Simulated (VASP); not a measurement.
These are PBE GGA with D3 dispersion (zero damping), VASP's PBE PAW potentials (set 64) (plane waves; VASP) values and carry that method's errors.

VASP ran on this input.

INCAR:
```
ALGO = Normal
EDIFF = 1E-6
EDIFFG = -0.01
ENCUT = 520
GGA = PE
IBRION = 2
ISIF = 3
ISMEAR = 0
IVDW = 11
LASPH = .TRUE.
LCHARG = .FALSE.
LREAL = .FALSE.
LWAVE = .FALSE.
NELM = 100
NSW = 60
PREC = Accurate
SIGMA = 0.05
SYSTEM = AlN
```

POSCAR:
```
AlN
1.0
  0.0000000000   2.1900000000   2.1900000000
  2.1900000000   0.0000000000   2.1900000000
  2.1900000000   2.1900000000   0.0000000000
Al N
1 1
Cart
  0.0000000000   0.0000000000   0.0000000000
  1.0950000000   1.0950000000   1.0950000000
```

File KPOINTS:
```
Regular mesh
0
gamma
9 9 9
```

POTCAR, in this order: Al N (PBE.64 set). Program: vasp_std.

The run wrote:

OSZICAR:
```
       N       E                     dE             d eps       ncg     rms          rms(c)
DAV:   1     0.108641428034E+02    0.10864E+02   -0.41416E+03   560   0.835E+02
DAV:   2    -0.166915052261E+02   -0.27556E+02   -0.26938E+02   760   0.144E+02
DAV:   3    -0.172078362918E+02   -0.51633E+00   -0.51633E+00   632   0.260E+01
DAV:   4    -0.172094237479E+02   -0.15875E-02   -0.15875E-02   872   0.139E+00
DAV:   5    -0.172094259874E+02   -0.22395E-05   -0.22395E-05   624   0.414E-02    0.859E+00
DAV:   6    -0.148596842983E+02    0.23497E+01   -0.13547E+01   600   0.237E+01    0.292E+00
DAV:   7    -0.148506263962E+02    0.90579E-02   -0.10476E-01   584   0.337E+00    0.199E+00
DAV:   8    -0.148447299449E+02    0.58965E-02   -0.18635E-02   648   0.189E+00    0.409E-01
DAV:   9    -0.148444240026E+02    0.30594E-03   -0.82231E-04   744   0.227E-01    0.206E-01
DAV:  10    -0.148445320763E+02   -0.10807E-03   -0.25547E-04   648   0.139E-01    0.311E-02
DAV:  11    -0.148445310286E+02    0.10477E-05   -0.49295E-06   672   0.181E-02    0.140E-02
DAV:  12    -0.148445312055E+02   -0.17691E-06   -0.10073E-06   496   0.981E-03
   1 F= -.15170375E+02 E0= -.15170375E+02  d E =-.151704E+02
```

OUTCAR:
```
------------------------ aborting loop because EDIFF is reached ----------------------------------------
 Edisp (eV)   -0.32584
  FORCE on cell =-STRESS in cart. coord.  units (eV):
  Direction    XX          YY          ZZ          XY          YZ          ZX
  --------------------------------------------------------------------------------------
  Total       0.00891     0.00891     0.00891     0.00000     0.00000     0.00000
  in kB       0.67927     0.67927     0.67927     0.00000     0.00000     0.00000
  external pressure =        0.68 kB  Pullay stress =        0.00 kB
  volume of cell :       21.01
      direct lattice vectors                 reciprocal lattice vectors
     0.000000000  2.190000000  2.190000000    -0.228310502  0.228310502  0.228310502
     2.190000000  0.000000000  2.190000000     0.228310502 -0.228310502  0.228310502
     2.190000000  2.190000000  0.000000000     0.228310502  0.228310502 -0.228310502
  FREE ENERGIE OF THE ION-ELECTRON SYSTEM (eV)
  ---------------------------------------------------
  free  energy   TOTEN  =       -15.1703749058 eV

  energy  without entropy=      -15.1703749058  energy(sigma->0) =      -15.17037491

 reached required accuracy - stopping structural energy minimisation
```
(Selected blocks of OUTCAR.)

The compound is AlN in the zinc blende structure, a metastable form; wurtzite is the usual one. The relaxation ended at its first step, as the starting cell already met the force criterion; a pressure of 0.68 kB is left.
